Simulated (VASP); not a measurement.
# VBrF in VASP: notebook

The runs below take VBrF through single point, with PBE.

Program: VASP 6.6.1. These are calculated values, not measurements. Logs are shortened: lines on timing, memory, paths and dates and some standing lists are left out, and cuts for length are marked.

### Step 1. The cell of the first run

The cell holds a slab with vacuum, 3 atoms: a = 3.548 Å, b = 3.548 Å, c = 15.760 Å, α = 90.00°, β = 90.00°, γ = 120.00°.

### Step 2. Single point, PBE, collinear spin, ferromagnetic start

Input file INCAR:

```
  ALGO = Normal
  EDIFF = 1E-6
  ENCUT = 520
  GGA = PE
  ISIF = 2
  ISMEAR = -1
  ISPIN = 2
  LASPH = T
  LCHARG = T
  LELF = T
  LMAXMIX = 4
  LORBIT = 11
  LREAL = F
  LVHAR = T
  LWAVE = F
  MAGMOM = 2 0 0
  NBANDS = 24
  NELM = 150
  PREC = Accurate
  SIGMA = 0.05
```

Input file KPOINTS:

```
k-points
0
Gamma
  8 8 1
```

Input file POSCAR:

```
VBrF
1.0
    3.5482657200      0.0000000000      0.0000000000
   -1.7741328600      3.0728882529      0.0000000000
    0.0000000000      0.0000000000     15.7600000000
V F Br
1 1 1
Direct
    0.0000000000      0.0000000000      0.5147343826
    0.3333333333      0.6666666667      0.5697299554
    0.6666666667      0.3333333333      0.4155356621
```

Potentials or basis: VASP PAW PBE potentials, release 64 (V_sv, F, Br).

The run is started by

```console
$ cat potpaw_PBE.64/V_sv/POTCAR potpaw_PBE.64/F/POTCAR potpaw_PBE.64/Br/POTCAR > POTCAR
$ mpirun -np 1 vasp_std > vasp.out
```

OUTCAR:

```text
EDIFF = 1E-6
   ENCUT = 520
   GGA = PE
   ISIF = 2
   ISMEAR = -1
   ISPIN = 2
   LASPH = T
   LORBIT = 11
   LREAL = F
   NELM = 150
   PREC = Accurate

 ion  position               nearest neighbor table
   1  0.000  0.000  0.515-   2 2.22   2 2.22   2 2.22   3 2.58   3 2.58   3 2.58
   2  0.333  0.667  0.570-   1 2.22   1 2.22   1 2.22
   3  0.667  0.333  0.416-   1 2.58   1 2.58   1 2.58

  LATTYP: Found a hexagonal cell.
 ALAT       =     3.5482657200
 C/A-ratio  =     4.4416064759

  Lattice vectors:

 A1 = (   3.5482657200,   0.0000000000,   0.0000000000)
 A2 = (  -1.7741328600,   3.0728882529,   0.0000000000)
 A3 = (   0.0000000000,   0.0000000000,  15.7600000000)

Analysis of symmetry for initial positions (statically):
=====================================================================
 Subroutine PRICEL returns:
 Original cell was already a primitive cell.

 Routine SETGRP: Setting up the symmetry group for a
 hexagonal supercell.

 Subroutine GETGRP returns: Found  6 space group operations
 (whereof  6 operations were pure point group operations)
 out of a pool of 24 trial point group operations.

The static configuration has the point symmetry C_3v.

Analysis of symmetry for dynamics (positions and initial velocities):
=====================================================================
 Subroutine PRICEL returns:
 Original cell was already a primitive cell.

 Routine SETGRP: Setting up the symmetry group for a
 hexagonal supercell.

 Subroutine GETGRP returns: Found  6 space group operations
 (whereof  6 operations were pure point group operations)
 out of a pool of 24 trial point group operations.

The dynamic configuration has the point symmetry C_3v.

Analysis of structural, dynamic, and magnetic symmetry:
=====================================================================
 Subroutine PRICEL returns:
 Original cell was already a primitive cell.

 Routine SETGRP: Setting up the symmetry group for a
 hexagonal supercell.

 Subroutine GETGRP returns: Found  6 space group operations
 (whereof  6 operations were pure point group operations)
 out of a pool of 24 trial point group operations.

The overall configuration has the point symmetry C_3v.

 Subroutine INISYM returns: Found  6 space group operations
 (whereof  6 operations are pure point group operations),
 and found     1 'primitive' translations

----------------------------------------------------------------------------------------

                                     Primitive cell

  volume of cell :     171.8380

  direct lattice vectors                    reciprocal lattice vectors
     3.548265720  0.000000000  0.000000000     0.281827822  0.162713369  0.000000000
    -1.774132860  3.072888253  0.000000000     0.000000000  0.325426738  0.000000000
     0.000000000  0.000000000 15.760000000     0.000000000  0.000000000  0.063451777

  length of vectors
     3.548265720  3.548265720 15.760000000     0.325426738  0.325426738  0.063451777

  position of ions in fractional coordinates (direct lattice)
     0.000000000  0.000000000  0.514734383
     0.333333333  0.666666667  0.569729955
     0.666666667  0.333333333  0.415535662

  ion indices of the primitive-cell ions
   primitive index   ion index
                 1           1
                 2           2
                 3           3

----------------------------------------------------------------------------------------

 KPOINTS: k-points

Automatic generation of k-mesh.
 Grid dimensions read from file:
 generate k-points for:    8    8    1

 Generating k-lattice:

  Cartesian coordinates                     Fractional coordinates (reciprocal lattice)
     0.035228478  0.020339171  0.000000000     0.125000000  0.000000000  0.000000000
     0.000000000  0.040678342  0.000000000     0.000000000  0.125000000  0.000000000
     0.000000000  0.000000000  0.063451777     0.000000000  0.000000000  1.000000000

  Length of vectors
     0.040678342  0.040678342  0.063451777

  Shift w.r.t. Gamma in fractional coordinates (k-lattice)
     0.000000000  0.000000000  0.000000000

 Subroutine IBZKPT returns following result:
 ===========================================

 Found     10 irreducible k-points:

 Following reciprocal coordinates:
            Coordinates               Weight
  0.000000  0.000000  0.000000      1.000000
  0.125000  0.000000  0.000000      6.000000
  0.250000  0.000000  0.000000      6.000000
  0.375000  0.000000  0.000000      6.000000
  0.500000  0.000000  0.000000      3.000000
  0.125000  0.125000  0.000000      6.000000
  0.250000  0.125000  0.000000     12.000000
  0.375000  0.125000  0.000000     12.000000
  0.250000  0.250000  0.000000      6.000000
  0.375000  0.250000  0.000000      6.000000
   k-points           NKPTS =     10   k-points in BZ     NKDIM =     10   number of bands    NBANDS=     24
   number of dos      NEDOS =    301   number of ions     NIONS =      3
   total plane-waves  NPLWV =  94080
   dimension x,y,z NGX =    28 NGY =   28 NGZ =  120
   dimension x,y,z NGXF=    56 NGYF=   56 NGZF=  240
   ions per type =               1   1   1
   NGX,Y,Z   is equivalent  to a cutoff of  13.12, 13.12, 12.66 a.u.
   NGXF,Y,Z  is equivalent  to a cutoff of  26.24, 26.24, 25.32 a.u.
 SYSTEM =  unknown system
   PREC   = accura    normal or accurate (medium, high low for compatibility)
   ISTART =      0    job   : 0-new  1-cont  2-samecut
   ICHARG =      2    charge: 1-file 2-atom 10-const
   ISPIN  =      2    spin polarized calculation?
   LNONCOLLINEAR =      F non collinear calculations
   LSORBIT =      F    spin-orbit coupling
   LASPH  =      T    aspherical Exc in radial PAW
   ENCUT  =  520.0 eV  38.22 Ry    6.18 a.u.   6.60  6.60 29.30*2*pi/ulx,y,z
   NELM   =    150;   NELMIN=  2; NELMDL= -5     # of ELM steps
   EDIFF  = 0.1E-05   stopping-criterion for ELM
   LREAL  =      F    real-space projection
   EDIFFG = 0.1E-04   stopping-criterion for IOM
   NSW    =      0    number of steps for IOM
   IBRION =     -1    ionic relax: 0-MD 1-quasi-New 2-CG
   NFREE  =      0    steps in history (QN), initial steepest desc. (CG)
   ISIF   =      2    stress and relaxation
   ISYM   =      2    0-nonsym 1-usesym 2-fastsym
   POTIM  = 0.5000    time-step for ionic-motion
   TEBEG  =    0.0;   TEEND  =   0.0 temperature during run
   PSTRESS=    0.0 pullay stress
   NELECT =      27.0000    total number of electrons
   NUPDOWN=      -1.0000    fix difference up-down
   EMIN   =  10.00;   EMAX   =-10.00  energy-range for DOS
   EFERMI =   0.00;   METHOD = LEGACY
   ISMEAR =    -1;   SIGMA  =   0.05  broadening in eV -4-tet -1-fermi 0-gaus
   EFERMI_NEDOS =   21; number of points for ismear=-14 and -15
   IALGO  =     38    algorithm
   IMIX   =      4    mixing-type and parameters
     AMIX     =   0.40;   BMIX     =  1.00
     AMIX_MAG =   1.60;   BMIX_MAG =  1.00
  volume/ion in A,a.u.               =      57.28       386.54
  Fermi-wavevector in a.u.,A,eV,Ry     =   0.883398  1.669380 10.617877  0.780392
  Thomas-Fermi vector in A             =   2.004159
   LORBIT       =     11    0 simple, 1 ext, 2 COOP (PROOUT), +10 PAW based schemes
   GGA     = PE    functional components
   LHFCALC =     F    Hartree Fock is set to
   AEXX    =    0.0000 exact exchange contribution
   IVDW    =     0    specifies the selected vdW correction
   LEPSILON=     F    determine dielectric tensor
   LRPA    =     F    only Hartree local field effects (RPA)
 spin polarized calculation
  energy-cutoff  :      520.00
  volume of cell :      171.84
 maximum number of plane-waves:      4669
 NGX is ok and might be reduce to    28
   NGX = 13   NGY = 13   NGZ = 59

 number of electron      27.0000001 magnetization       3.0000274

 Free energy of the ion-electron system (eV)
  ---------------------------------------------------
  ext. energy  EPLUGINS =         0.00000000
  ---------------------------------------------------
  free energy    TOTEN  =       -16.89057746 eV

  energy without entropy =      -16.89057163  energy(sigma->0) =      -16.89057454

 E-fermi :  -0.7621     XC(G=0):  -3.6583

 val. band max:       -1.3011652536   @ k =   0.3750   0.2500   0.0000
 cond. band min:      -0.2369569305   @ k =   0.3750   0.2500   0.0000
 fundamental gap:      1.0642083231
 Fermi energy:        -0.7620690786

 spin component 1

 k-point     1 :       0.0000    0.0000    0.0000
  band No.  band energies     occupation
      1     -66.2529      1.00000
      2     -40.1487      1.00000
      3     -40.1487      1.00000
      4     -40.1397      1.00000
      5     -25.8448      1.00000
      6     -18.0831      1.00000
[... 16 lines left out ...]
     23       5.5554      0.00000
     24       7.8140      0.00000
[... 219 lines left out ...]
      1     -66.2490      1.00000
      2     -40.1931      1.00000
      3     -40.1760      1.00000
      4     -40.1289      1.00000
      5     -25.7512      1.00000
      6     -17.3807      1.00000
[... 16 lines left out ...]
     23       7.1010      0.00000
     24       7.3826      0.00000
 Fermi energy:        -0.7620690786

 spin component 2

 k-point     1 :       0.0000    0.0000    0.0000
  band No.  band energies     occupation
      1     -63.6437      1.00000
      2     -37.5968      1.00000
      3     -37.5968      1.00000
      4     -37.4909      1.00000
      5     -25.7810      1.00000
      6     -18.0669      1.00000
[... 16 lines left out ...]
     23       5.8097      0.00000
     24       8.1370      0.00000
[... 220 lines left out ...]
      2     -37.6519      1.00000
      3     -37.6291      1.00000
      4     -37.4758      1.00000
      5     -25.6880      1.00000
      6     -17.3927      1.00000
[... 16 lines left out ...]
     23       7.3119      0.00000
     24       7.6366      0.00000

------------------------ aborting loop because EDIFF is reached ----------------------------------------

  FORCE on cell =-STRESS in cart. coord.  units (eV):
  Direction    XX          YY          ZZ          XY          YZ          ZX
  --------------------------------------------------------------------------------------
  -------------------------------------------------------------------------------------
  Total        0.0254753      0.0254753     -0.0208534      0.0000000      0.0000000      0.0000000
  in kB        0.2375255      0.2375255     -0.1944322      0.0000000      0.0000000      0.0000000
  external PRESSURE =       0.0935396 kB  Pullay stress =       0.0000000 kB

 VOLUME and BASIS-vectors are now :
 -----------------------------------------------------------------------------
  energy-cutoff  :      520.00
  volume of cell :      171.84
      direct lattice vectors                 reciprocal lattice vectors
     3.548265720  0.000000000  0.000000000     0.281827822  0.162713369  0.000000000
    -1.774132860  3.072888253  0.000000000     0.000000000  0.325426738  0.000000000
     0.000000000  0.000000000 15.760000000     0.000000000  0.000000000  0.063451777

 POSITION                                       TOTAL-FORCE (eV/Angst)
 -----------------------------------------------------------------------------------
      0.00000      0.00000      8.11221         0.000000     -0.000000      0.001438
     -0.00000      2.04859      8.97894        -0.000000      0.000000      0.010822
      1.77413      1.02430      6.54884         0.000000      0.000000     -0.012260
 -----------------------------------------------------------------------------------
    total drift:                               -0.000001      0.000000     -0.001028

  FREE ENERGIE OF THE ION-ELECTRON SYSTEM (eV)
  ---------------------------------------------------
  free  energy   TOTEN  =       -16.8905774560 eV

  energy  without entropy=      -16.8905716318  energy(sigma->0) =      -16.89057454

 total charge

# of ion       s       p       d       tot
------------------------------------------
    1        2.136   6.087   3.091  11.314
    2        1.732   4.338   0.000   6.070
    3        1.611   3.287   0.029   4.927
--------------------------------------------------
tot          5.479  13.712   3.120  22.311

 magnetization (x)

# of ion       s       p       d       tot
------------------------------------------
    1        0.020   0.015   2.631   2.667
    2        0.000   0.023   0.000   0.024
    3       -0.002  -0.042   0.014  -0.029
--------------------------------------------------
tot          0.019  -0.003   2.645   2.662
```

It took 1.7 min on 1 thread of Intel Xeon Platinum 8488C (Sapphire Rapids), shared host; peak memory 0.37 GiB.

What came out:

* Free energy: -16.8906 eV
* Largest force: 0.012 eV/Å
* Band gap on the k mesh: 1.06 eV
* Net moment: 3.00 μB per cell
* Site moments: V +2.67; F +0.02; Br -0.03 μB
* Valence electrons inside the program's atomic spheres: V 11.31; F 6.07; Br 4.93

Forces in eV/Å, atoms in the order of the input:
```
V    0.000  0.000  0.001
F    0.000  0.000  0.011
Br   0.000  0.000 -0.012
```

Levels at points of the mesh, in eV from the valence-band top:
Spin up:
| k point | band 11 | band 12 | band 13 | band 14 | band 15 | band 16 | band 17 | band 18 | band 19 | band 20 |
| --- | --- | --- | --- | --- | --- | --- | --- | --- | --- | --- |
| (0.00, 0.00, 0.00) | -3.09 | -3.09 | -0.64 | -0.64 | -0.42 | 1.66 | 1.66 | 1.72 | 3.58 | 4.17 |
| (0.50, 0.00, 0.00) | -4.44 | -4.00 | -0.84 | -0.16 | -0.11 | 1.51 | 1.63 | 4.56 | 4.94 | 6.18 |
Spin down:
| k point | band 10 | band 11 | band 12 | band 13 | band 14 | band 15 |
| --- | --- | --- | --- | --- | --- | --- |
| (0.00, 0.00, 0.00) | -4.52 | -2.99 | -2.99 | 2.12 | 2.12 | 2.20 |
| (0.50, 0.00, 0.00) | -5.30 | -4.31 | -3.82 | 1.62 | 2.76 | 2.77 |

### Step 3. Single point, PBE, collinear spin, ferromagnetic start

Input file INCAR:

```
SYSTEM = VBrF
  PREC = Accurate
  ENCUT = 520
  EDIFF = 1E-6
  ISMEAR = -1
  SIGMA = 0.05
  LREAL = .False.
  LASPH = .True.
  NELM = 150
  ALGO = Normal
  ISIF = 2
  LWAVE = .False.
  LCHARG = .True.
  ISPIN = 2
  MAGMOM = 2 0 0
  LORBIT = 11
  LMAXMIX = 4
  GGA = PE
  LELF = .True.
  LVHAR = .True.
  NBANDS = 24
```

Input file KPOINTS:

```
Automatic mesh
0
Gamma
  8 8 1
  0 0 0
```

POSCAR is that of step 2.

Potentials or basis: VASP PAW PBE potentials, release 64 (V_sv, F, Br).

The run is started by

```console
$ cat potpaw_PBE.64/V_sv/POTCAR potpaw_PBE.64/F/POTCAR potpaw_PBE.64/Br/POTCAR > POTCAR
$ mpirun -np 1 vasp_std > vasp.out
```

Run time: 1.8 min. Hardware: 1 thread of Intel Xeon Platinum 8488C (Sapphire Rapids), shared host; peak memory 0.37 GiB.

The run converged. Its results:

| Item | Value |
| --- | --- |
| Free energy | -16.8906 eV |
| Largest force | 0.012 eV/Å |
| Band gap on the k mesh | 1.06 eV |
| Net moment | 3.00 μB per cell |
| Site moments | V +2.67; F +0.02; Br -0.03 μB |
| Valence electrons inside the program's atomic spheres | V 11.31; F 6.07; Br 4.93 |

Forces in eV/Å, atoms in the order of the input:
```
V    0.000  0.000  0.001
F    0.000  0.000  0.011
Br   0.000  0.000 -0.012
```

Levels at points of the mesh, in eV from the valence-band top:
Spin up:
| k point | band 12 | band 13 | band 14 | band 15 | band 16 | band 17 | band 18 | band 19 |
| --- | --- | --- | --- | --- | --- | --- | --- | --- |
| (0.00, 0.00, 0.00) | -3.09 | -0.64 | -0.64 | -0.42 | 1.66 | 1.66 | 1.72 | 3.58 |
| (0.50, 0.00, 0.00) | -4.00 | -0.84 | -0.16 | -0.11 | 1.51 | 1.63 | 4.56 | 4.94 |
Spin down:
```csv
k point,band 9,band 10,band 11,band 12,band 13,band 14,band 15,band 16
"(0.00, 0.00, 0.00)",-6.30,-4.52,-2.99,-2.99,2.12,2.12,2.20,2.31
"(0.50, 0.00, 0.00)",-6.20,-5.30,-4.31,-3.82,1.62,2.76,2.77,2.81
```
